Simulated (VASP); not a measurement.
Write the native input for VASP 6.6.1 that does the following.

```yaml
Task: relaxation of the atoms
Functional: BLYP
Dispersion: D3(BJ)
Potentials_or_basis: VASP PAW PBE potentials, release 64 (Cl, Sn_d)
Cutoff: 520 eV
k_mesh: 1 × 1 × 1
Occupations: gaussian, width 0.01 eV
Spin: no spin polarisation
Further_INCAR_settings: ALGO = Normal; EDIFF = 1e-06; IBRION = 2; EDIFFG = -0.01; NSW = 60
```

The structure of Cl2Sn lies in POSCAR:

```
SnCl2
1.0
   11.0000000000      0.0000000000      0.0000000000
    0.0000000000     13.0000000000      0.0000000000
    0.0000000000      0.0000000000     11.0000000000
Cl Sn
2 1
Cartesian
    6.4885499800      8.0335999900      6.1083000000
    4.9661499800      5.0084000200      4.9597000200
    4.5374499500      7.3318000600      4.9756999600
```

One way to write it, as run:

INCAR

```
  PREC = Accurate
  ENCUT = 520
  EDIFF = 1E-6
  ISMEAR = 0
  SIGMA = 0.01
  LREAL = F
  LASPH = T
  NELM = 100
  ALGO = Normal
  ISIF = 2
  LWAVE = F
  LCHARG = F
  GGA = B5
  ALDAX = 1.0
  AGGAX = 1.0
  AGGAC = 1.0
  ALDAC = 0.0
  IVDW = 12
  VDW_S6 = 1.0
  VDW_S8 = 2.6996
  VDW_A1 = 0.4298
  VDW_A2 = 4.2359
  IBRION = 2
  NSW = 60
  EDIFFG = -0.01
```

KPOINTS

```
regular mesh
0
Gamma
  1 1 1
```

Potentials or basis: VASP PAW PBE potentials, release 64 (Cl, Sn_d).

Launch:

```sh
$ cat potpaw_PBE.64/Cl/POTCAR potpaw_PBE.64/Sn_d/POTCAR > POTCAR
$ mpirun -np 1 vasp_gam > vasp.out
```

Results of the run:

```
Energy gained by relaxing       : 12.8 meV/atom
Ionic steps                     : 9
Gap between the frontier levels : 3.05 eV
Dispersion energy per atom      : -0.075 eV
```

Caveat: spin-orbit coupling is left out, which moves the levels of the heavy elements.

Run time: 32 min on 1 thread of Intel(R) Xeon(R) Platinum 8375C CPU @ 2.90GHz (Ice Lake), on a shared host, peak memory 1.3 GiB.
